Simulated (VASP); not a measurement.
Computed with PBE GGA, VASP's PBE PAW potentials (set 64) (plane waves; VASP).

A VASP calculation is set up with these files.

**INCAR**
```
# general
SYSTEM  = SnS2
PREC    = Accurate
ENCUT   = 520
LREAL   = .False.
LASPH   = .True.

# electronic loop
EDIFF   = 1E-6
NELM    = 100
ALGO    = Normal
LMAXMIX = 4

# smearing
ISMEAR  = 0
SIGMA   = 0.05

# functional
GGA     = PE

# output
LWAVE   = .False.
LCHARG  = .True.
```

KPOINTS:
```
Automatic mesh
0
Gamma
6 6 3
0 0 0
```

### POSCAR
```
SnS2
1
    1.8509327816    -3.2059099059     0.0000000000
    1.8509327816     3.2059099059    -0.0000000000
    0.0000000000    -0.0000000000     6.6375591973
Sn S
1 2
Direct
  0.0000000000   0.0000000000   0.0000000000
  0.3333330000   0.6666670000   0.2227192566
  0.6666670000   0.3333330000   0.7772807434
```

POTCAR, in this order: Sn_d S (PBE.64 set). Program: vasp_std.

Output of the run:

OUTCAR:
```
 ion  position               nearest neighbor table
   1  0.000  0.000  0.000-   2 2.60   3 2.60   3 2.60   2 2.60   3 2.60   2 2.60
   2  0.333  0.667  0.223-   1 2.60   1 2.60   1 2.60
   3  0.667  0.333  0.777-   1 2.60   1 2.60   1 2.60
  LATTYP: Found a hexagonal cell.
 ALAT       =     3.7018658116
 C/A-ratio  =     1.7930307405
 Subroutine PRICEL returns:
 Original cell was already a primitive cell.
 Subroutine GETGRP returns: Found 12 space group operations
The static configuration has the point symmetry D_3d.
The dynamic configuration has the point symmetry D_3d.
 Subroutine INISYM returns: Found 12 space group operations
 Subroutine IBZKPT returns following result:
 Found     17 irreducible k-points:

 Following reciprocal coordinates:
            Coordinates               Weight
  0.000000  0.000000  0.000000      1.000000
  0.166667 -0.000000  0.000000      6.000000
  0.333333  0.000000  0.000000      6.000000
  0.500000 -0.000000  0.000000      3.000000
  0.166667  0.166667  0.000000      6.000000
  0.333333  0.166667  0.000000     12.000000
  0.333333  0.333333  0.000000      2.000000
  0.000000  0.000000  0.333333      2.000000
  0.166667 -0.000000  0.333333      6.000000
 -0.000000  0.166667  0.333333      6.000000
  0.333333  0.000000  0.333333      6.000000
  0.000000  0.333333  0.333333      6.000000
  0.500000 -0.000000  0.333333      6.000000
  0.166667  0.166667  0.333333     12.000000
  0.333333  0.166667  0.333333     12.000000
 -0.166667  0.500000  0.333333     12.000000
  0.333333  0.333333  0.333333      4.000000
   k-points           NKPTS =     17   k-points in BZ     NKDIM =     17   number of bands    NBANDS=     17
   number of dos      NEDOS =    301   number of ions     NIONS =      3
   total plane-waves  NPLWV =  39200
   dimension x,y,z NGX =    28 NGY =   28 NGZ =   50
   dimension x,y,z NGXF=    56 NGYF=   56 NGZF=  100
...
```

**OSZICAR**
```
       N       E                     dE             d eps       ncg     rms          rms(c)
DAV:   1     0.204196643611E+03    0.20420E+03   -0.12780E+04   580   0.172E+03
DAV:   2     0.875461546194E+01   -0.19544E+03   -0.19136E+03   627   0.404E+02
DAV:   3    -0.130636698385E+02   -0.21818E+02   -0.21457E+02   752   0.127E+02
DAV:   4    -0.137148558163E+02   -0.65119E+00   -0.65059E+00   721   0.240E+01
DAV:   5    -0.137340675962E+02   -0.19212E-01   -0.19211E-01   917   0.386E+00    0.813E+00
DAV:   6    -0.132381969481E+02    0.49587E+00   -0.12381E+00   866   0.124E+01    0.597E+00
DAV:   7    -0.132159788221E+02    0.22218E-01   -0.29705E-01   784   0.376E+00    0.194E+00
DAV:   8    -0.132154499134E+02    0.52891E-03   -0.27313E-02   765   0.176E+00    0.620E-01
DAV:   9    -0.132159597157E+02   -0.50980E-03   -0.24560E-03   743   0.425E-01    0.142E-01
DAV:  10    -0.132159609587E+02   -0.12430E-05   -0.30671E-04   841   0.152E-01    0.774E-02
DAV:  11    -0.132160218123E+02   -0.60854E-04   -0.92273E-05   659   0.639E-02    0.224E-02
DAV:  12    -0.132160215205E+02    0.29178E-06   -0.34712E-06   764   0.149E-02
   1 F= -.13216022E+02 E0= -.13216022E+02  d E =-.830516E-14
```

OUTCAR:
```
------------------------ aborting loop because EDIFF is reached ----------------------------------------
  FORCE on cell =-STRESS in cart. coord.  units (eV):
  Direction    XX          YY          ZZ          XY          YZ          ZX
  --------------------------------------------------------------------------------------
  Total        0.0084503      0.0084503      0.0156126      0.0000000      0.0000000      0.0000000
  in kB        0.1718707      0.1718708      0.3175442      0.0000000      0.0000000      0.0000000
  external PRESSURE =       0.2204286 kB  Pullay stress =       0.0000000 kB
  volume of cell :       78.77
      direct lattice vectors                 reciprocal lattice vectors
     1.850932782 -3.205909906  0.000000000     0.270134067 -0.155961962  0.000000000
     1.850932782  3.205909906  0.000000000     0.270134067  0.155961962  0.000000000
     0.000000000  0.000000000  6.637559197     0.000000000  0.000000000  0.150657790
  FREE ENERGIE OF THE ION-ELECTRON SYSTEM (eV)
  ---------------------------------------------------
  free  energy   TOTEN  =       -13.2160215205 eV

  energy  without entropy=      -13.2160215205  energy(sigma->0) =      -13.21602152
```
(Selected blocks of OUTCAR.)

Without a dispersion term in the relaxation, distances and binding between the weakly bound layers, chains or molecules are unreliable, and so is what depends on them.

The compound is SnS2 in the 1T layered structure. It was relaxed first, which changed the volume by +16 %.
